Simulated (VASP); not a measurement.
Consider the following.

```
Ca
1.0
    3.94043     0.00000     0.00000
    0.00000     3.94043     0.00000
    0.00000     0.00000    26.12534
Ca
4
Direct
  0.00000   0.50000   0.34002
  0.50000   0.00000   0.44667
  0.00000   0.50000   0.55333
  0.50000   0.00000   0.65998
```

Computed with r2SCAN meta-GGA, VASP's PBE PAW potentials (set 64) (plane waves; VASP 6.6.1). Run with PREC = Normal, EDIFF = 1E-5, 400 eV cut-off, 7×7×1 Γ-centred mesh, first-order Methfessel-Paxton smearing of 0.10 eV, potentials Ca_sv.

Question: The ions are relaxed. Which structure does the run end with?

Answer: 
```
Ca
1.0
    3.94043     0.00000     0.00000
    0.00000     3.94043     0.00000
    0.00000     0.00000    26.12534
Ca
4
Direct
  0.00000   0.50000   0.34053
  0.50000   0.00000   0.44549
  0.00000   0.50000   0.55451
  0.50000   0.00000   0.65947
```

The relaxation takes 5 ionic steps. Electronic self-consistency was not reached within the 100 allowed iterations during the run, most likely in step 1, whose energy is out of line with the rest. The rise in energy after step 1 is therefore no relaxation energy.

```tsv
step	E(σ→0) (eV)	max force (eV/Å)	pressure (GPa)	volume (Å³)
1	-27.2213	0.103	-0.09	405.65
2	-27.1987	0.082	-0.27	405.65
3	-27.2012	0.049	-0.26	405.65
4	-27.2003	0.077	-0.23	405.65
5	-27.2018	0.028	-0.25	405.65
```

The cell is a thin slab with vacuum, built from Ca (fcc): (100) face.
